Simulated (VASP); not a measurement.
```
CELL_PARAMETERS angstrom
      2.86876     0.00000     0.00000
      0.00000     4.05704     0.00000
      0.00000     0.00000    26.57566
ATOMIC_POSITIONS crystal
  Li 0.00000 0.00000 0.31109
  Li 0.50000 0.50000 0.36507
  Li 0.00000 0.00000 0.41904
  Li 0.50000 0.50000 0.47301
  Li 0.00000 0.00000 0.52699
  Li 0.50000 0.50000 0.58096
  Li 0.00000 0.00000 0.63493
  Li 0.50000 0.50000 0.68891
  F  0.50000 0.00000 0.36507
  F  0.00000 0.50000 0.31109
  F  0.50000 0.00000 0.47301
  F  0.00000 0.50000 0.41904
  F  0.50000 0.00000 0.58096
  F  0.00000 0.50000 0.52699
  F  0.50000 0.00000 0.68891
  F  0.00000 0.50000 0.63493
```

Calculation: PBE GGA, VASP's PBE PAW potentials (set 64) (plane waves; VASP). Settings: PREC = Normal, EDIFF = 1E-5, 450 eV cut-off, 7×5×1 Γ-centred mesh, Gaussian smearing of 0.050 eV, potentials Li_sv F.

### Question
The ions are relaxed. Predict the relaxed structure.

### Answer

```
CELL_PARAMETERS angstrom
      2.86876     0.00000     0.00000
      0.00000     4.05704     0.00000
      0.00000     0.00000    26.57566
ATOMIC_POSITIONS crystal
  Li 0.00000 0.00000 0.31660
  Li 0.50000 0.50000 0.36026
  Li 0.00000 0.00000 0.42013
  Li 0.50000 0.50000 0.47182
  Li 0.00000 0.00000 0.52818
  Li 0.50000 0.50000 0.57987
  Li 0.00000 0.00000 0.63974
  Li 0.50000 0.50000 0.68340
  F  0.50000 0.00000 0.36304
  F  0.00000 0.50000 0.31160
  F  0.50000 0.00000 0.47271
  F  0.00000 0.50000 0.41872
  F  0.50000 0.00000 0.58128
  F  0.00000 0.50000 0.52729
  F  0.50000 0.00000 0.68840
  F  0.00000 0.50000 0.63696
```

### Question
How much energy does the relaxation gain?

### Answer
The energy (σ→0) changes by -10.4 meV/atom, in 11 ionic steps.

The cell is a thin slab with vacuum, built from LiF (rock salt): (110) face.
